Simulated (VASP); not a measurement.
**SnF under changes of volume**

One of the cells (20.899 Å³/atom); the others are scaled copies at fixed shape and fractional positions:

```
Sn F
1.0
     1.66491    0.96124    4.35294
    -1.66491    0.96124    4.35294
     0.00000   -1.92248    4.35294
Sn F
1 1
Cartesian
  0.0000 0.0000 12.4962
  0.0000 0.0000 10.3729
```

The cell was built by a generator and needn't be a form met in nature.

* Program: VASP 6.6.1
* Functional: PBE
* Potentials or basis: VASP PAW PBE potentials, release 64 (Sn_d, F)
* Cutoff: 520 eV
* k mesh: 9 × 9 × 9
* Occupations: fermi-dirac, width 0.05 eV
* Spin: no spin polarisation

```csv
volume (Å³/atom),energy over the lowest point (meV/atom),pressure (GPa),largest force (eV/Å)
19.260,?,?,?
19.670,4.30,2.2,0.323
20.080,0.00,0.8,0.184
20.899,0.62,-1.4,0.064
21.309,4.91,-2.3,0.173
21.719,11.46,-3.2,0.275
```

**Question.** What does the run at 19.260 Å³/atom give?

**Answer.** Energy over the lowest point 12.20 meV/atom; pressure 3.6 GPa; largest force 0.475 eV/Å.

Worked out: A Birch-Murnaghan fit of order 3 (a polynomial in V^(-2/3)) to the other rows has its minimum at 20.44 Å³/atom with B0 = V·E''(V) = 56 GPa and B' = 4.7 at fixed shape and positions, which overstates the stiffness. It gives 12.18 meV/atom at 19.260 Å³/atom, against the run's 12.20, and -dE/dV = 3.8 GPa, against 3.6.

Energies are extrapolated to zero smearing.

Caveats: an odd number of electrons without spin polarisation forces a metal; a magnetic or distorted state may lie lower.

Time and hardware: 6 timed runs behind this (PBE equation of state; inputs of 2 atoms) took 50 to 86 s of wall time each (median 74 s), on one MPI rank of Intel Xeon Platinum 8488C (Sapphire Rapids). Launch command: `mpirun -np 1 vasp_std > vasp.out`. The hosts were shared with other jobs, which can slow a run.
